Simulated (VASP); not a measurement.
A 63-atom supercell of C (diamond) holds Ge on the C site with a neighbouring C vacancy in charge state +0. Its energy is computed twice, each time with the atoms fixed where PBE put them for that state: without spin polarisation (a closed shell, 0 μB) and with the total moment held at 2 μB. Level of theory: HSE06 screened hybrid, VASP's PBE PAW potentials (set 64) (plane waves; VASP). Numerical set-up: PREC = Normal, LREAL = Auto, ISYM = 0, EDIFF = 1E-5, 400 eV cut-off, 1×1×1 Γ-centred mesh, Gaussian smearing of 0.050 eV, potentials C Ge.

The supercell is sampled at Γ alone, which is coarse: total energies, pressure and levels can be off, energies of defects by several tenths of an eV.

Which spin state lies lower, and by how much?

The state with 2 μB lies lower, by 0.58 eV. The closed-shell state still has forces of up to 1.4 eV/Å at its PBE geometry, against 0.14 eV/Å for the other, so relaxing both in HSE06 should narrow the difference. An open-shell singlet was not tried.

The cell is a supercell with a defect, built from C (diamond). The cell's shape and the atoms' positions come from PBE relaxations.
